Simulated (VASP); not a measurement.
These are PBEsol GGA, VASP's PBE PAW potentials (set 64) (plane waves; VASP) values and carry that method's errors.

The input files of a VASP run:

INCAR:
```
SYSTEM=C
PREC=Accurate; ENCUT=620; LREAL=.False.
LASPH=.True.
EDIFF=1E-6; NELM=100; ALGO=Normal
ISMEAR=0; SIGMA=0.05
GGA=PS
IBRION=2; NSW=40; ISIF=3
EDIFFG=-0.02; PSTRESS=450
LWAVE=.False.; LCHARG=.False.
```

### POSCAR
```
C
1
    1.1988666112    -2.0764963131     0.0000000000
    1.1988666112     2.0764963131     0.0000000000
    0.0000000000     0.0000000000     5.0562694027
C
4
Direct
  0.0000000000   0.0000000000   0.2500000000
  0.0000000000   0.0000000000   0.7500000000
  0.3333330000   0.6666670000   0.2500000000
  0.6666670000   0.3333330000   0.7500000000
```

KPOINTS:
```
Automatic mesh
0
Gamma
11 11 5
0 0 0
```

POTCAR, in this order: C (PBE.64 set). Program: vasp_std.

Without a dispersion term in the relaxation, distances and binding between the weakly bound layers, chains or molecules are unreliable, and so is what depends on them.

Question: Predict the energy per atom (σ→0), without the pressure–volume term.

Answer: 
* **energy per atom (σ→0)**: -9413 meV/atom

OSZICAR:
```
...
DAV:   5    -0.402732692517E+02   -0.30911E-03   -0.30907E-03  1440   0.528E-01    0.995E+00
DAV:   6    -0.382724828191E+02    0.20008E+01   -0.18506E+00  1276   0.102E+01    0.579E+00
DAV:   7    -0.376509558753E+02    0.62153E+00   -0.18409E+00  1348   0.103E+01    0.147E+00
DAV:   8    -0.376514272252E+02   -0.47135E-03   -0.31276E-02  1348   0.141E+00    0.876E-02
DAV:   9    -0.376514547121E+02   -0.27487E-04   -0.36861E-04  1416   0.182E-01    0.440E-02
DAV:  10    -0.376514771763E+02   -0.22464E-04   -0.29869E-05  1392   0.482E-02    0.118E-02
DAV:  11    -0.376514774956E+02   -0.31929E-06   -0.42121E-06  1424   0.197E-02
   1 F= -.30580749E+02 E0= -.30580749E+02  d E =-.305807E+02
```

The compound is C in the graphite structure. It was relaxed first under an external pressure of 45 GPa. With PSTRESS set, F and E0 in the last line of OSZICAR include the pressure–volume term, so they are enthalpies; the energy per atom leaves that term out.
